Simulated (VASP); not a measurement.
The system is Ti2Ga3.

```
Ti Ga
1.0
     5.45353    0.00000    0.00000
     0.00000    5.45353    0.00000
     0.00000    0.00000    5.45353
Ti Ga
4 6
Direct
  0.25000 0.25000 0.25000
  0.75000 0.75000 0.25000
  0.75000 0.25000 0.75000
  0.25000 0.75000 0.75000
  0.00000 0.00000 0.00000
  0.50000 0.50000 0.50000
  0.75000 0.75000 0.75000
  0.25000 0.25000 0.75000
  0.25000 0.75000 0.25000
  0.75000 0.25000 0.25000
```

The cell was built by a generator and needn't be a form met in nature.

```yaml
Program: VASP 6.6.1
Task: relaxation of cell and atoms
Functional: PBE
Potentials_or_basis: VASP PAW PBE potentials, release 64 (Ti_sv, Ga_d)
Cutoff: 520 eV
k_mesh: 3 × 3 × 3
Occupations: gaussian, width 0.15 eV
Spin: no spin polarisation
```

At the start: pressure 17.0 GPa; volume 16.22 Å³/atom.

Task: How do energy, volume and symmetry change on relaxing?

Result: Over 3 steps the energy falls by 135.0 meV/atom and the volume is 18.93 Å³/atom (+16.7 %); space group Pn-3m (No. 224, to 0.05 Å).

Step by step:
| step | energy change (eV) | largest force (eV/Å) | pressure (GPa) | volume (Å³) |
| --- | --- | --- | --- | --- |
| 1 | 0.0000 | 0.0000 | 17.01 | 162.19 |
| 2 | -0.9388 | 0.0000 | -5.86 | 206.08 |
| 3 | -1.3498 | 0.0000 | 0.45 | 189.25 |

Final structure:
```
Ti Ga
1.0
     5.74133    0.00000    0.00000
     0.00000    5.74133    0.00000
     0.00000    0.00000    5.74133
Ti Ga
4 6
Cartesian
  1.4353 1.4353 1.4353
  4.3060 4.3060 1.4353
  4.3060 1.4353 4.3060
  1.4353 4.3060 4.3060
  0.0000 0.0000 0.0000
  2.8707 2.8707 2.8707
  4.3060 4.3060 4.3060
  1.4353 1.4353 4.3060
  1.4353 4.3060 1.4353
  4.3060 1.4353 1.4353
```

Caveat: the k mesh is coarse (spacing up to 0.38 Å⁻¹), so the values aren't converged; the volume moved by over 15 % at a fixed basis, so the end points are rough.

Cost: the PBE cell relaxation behind this (10 atoms in its input) needed 2 min of wall time on 2 MPI ranks of Intel Xeon Platinum 8488C (Sapphire Rapids). The command was `mpirun -np 2 vasp_std > vasp.out`. The host was shared, so the time is rough.
